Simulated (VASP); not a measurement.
Method: PBEsol GGA, VASP's PBE PAW potentials (set 64) (plane waves; VASP 6.6.1).

The input files of a VASP run:

**KPOINTS**
```
Automatic
0
Gamma
10 10 6
```

INCAR:
```
! general
SYSTEM  = AlN
PREC    = Accurate
ENCUT   = 520   ! plane-wave cut-off (eV)
LREAL   = F   ! projection in real space or not
LASPH   = T
NBANDS  = 36

! electronic loop
EDIFF   = 1E-7   ! SCF stop (eV)
NELM    = 100   ! most electronic steps
ALGO    = Normal   ! blocked Davidson

! smearing
ISMEAR  = 0
SIGMA   = 0.01   ! width (eV)

! functional
GGA     = PS

! output
LWAVE   = F
LCHARG  = F
NEDOS   = 1001   ! DOS grid

! other
LOPTICS = T
CSHIFT  = 0.1
```

### POSCAR
```
AlN
3.11330
  0.4999999351  -0.8660252895   0.0000000000
  0.4999999351   0.8660252895   0.0000000000
  0.0000000000   0.0000000000   1.6007859002
Al N
2 2
direct
  0.6666670000   0.3333330000   0.5000242274
  0.3333330000   0.6666670000   0.0000242274
  0.6666670000   0.3333330000   0.8819757726
  0.3333330000   0.6666670000   0.3819757726
```

POTCAR, in this order: Al N (PBE.64 set). Program: vasp_std.

Output of the run:

File OSZICAR:
```
       N       E                     dE             d eps       ncg     rms          rms(c)
DAV:   1     0.372402316058E+02    0.37240E+02   -0.60144E+03  4032   0.397E+02
DAV:   2    -0.334756731947E+02   -0.70716E+02   -0.66829E+02  4940   0.119E+02
DAV:   3    -0.357439942629E+02   -0.22683E+01   -0.22475E+01  4960   0.185E+01
DAV:   4    -0.357592485293E+02   -0.15254E-01   -0.15252E-01  4792   0.159E+00
DAV:   5    -0.357594506675E+02   -0.20214E-03   -0.20213E-03  4840   0.187E-01    0.117E+01
DAV:   6    -0.313624300544E+02    0.43970E+01   -0.13309E+00  4780   0.993E+00    0.374E+00
DAV:   7    -0.313514039353E+02    0.11026E-01   -0.58374E-01  4772   0.319E+00    0.301E+00
DAV:   8    -0.313207543049E+02    0.30650E-01   -0.59592E-02  4512   0.117E+00    0.116E+00
DAV:   9    -0.313123560506E+02    0.83983E-02   -0.36854E-03  4716   0.468E-01    0.386E-01
DAV:  10    -0.313123928622E+02   -0.36812E-04   -0.17971E-03  4660   0.167E-01    0.271E-02
DAV:  11    -0.313124095262E+02   -0.16664E-04   -0.11643E-05  4912   0.149E-02    0.309E-02
DAV:  12    -0.313124094661E+02    0.60159E-07   -0.58068E-07  4636   0.357E-03
   1 F= -.31312409E+02 E0= -.31312409E+02  d E =-.683780E-18
 imaginary and real dielectric function
```

**OUTCAR**
```
------------------------ aborting loop because EDIFF is reached ----------------------------------------
  FORCE on cell =-STRESS in cart. coord.  units (eV):
  Direction    XX          YY          ZZ          XY          YZ          ZX
  --------------------------------------------------------------------------------------
  Total        0.0031832      0.0031832     -0.0091583      0.0000000     -0.0000000      0.0000000
  in kB        0.1219106      0.1219106     -0.3507492      0.0000000     -0.0000000      0.0000000
  external PRESSURE =      -0.0356427 kB  Pullay stress =       0.0000000 kB
  volume of cell :       41.83
      direct lattice vectors                 reciprocal lattice vectors
     1.556649798 -2.696196534  0.000000000     0.321202624 -0.185446422  0.000000000
     1.556649798  2.696196534  0.000000000     0.321202624  0.185446422  0.000000000
     0.000000000  0.000000000  4.983726743     0.000000000  0.000000000  0.200653056
  FREE ENERGIE OF THE ION-ELECTRON SYSTEM (eV)
  ---------------------------------------------------
  free  energy   TOTEN  =       -31.3124094661 eV

  energy  without entropy=      -31.3124094661  energy(sigma->0) =      -31.31240947

 plasma frequency squared (from intraband transitions) (eV^2)
  --------------------------------------------------------------------------------------
       0.000       0.000      -0.000
       0.000       0.000      -0.000
       0.000      -0.000       0.000

 plasma frequency squared (from interband transitions, int dw w eps(2)(w)) (eV^2)
  --------------------------------------------------------------------------------------
     421.433       0.000      -0.000      -0.000       0.000      -0.000
      -0.000       0.000     421.433       0.000       0.000      -0.000
       0.000       0.000       0.000       0.000     419.514       0.000
```
(Selected blocks of OUTCAR.)

The compound is AlN in the wurtzite structure. It was relaxed first.
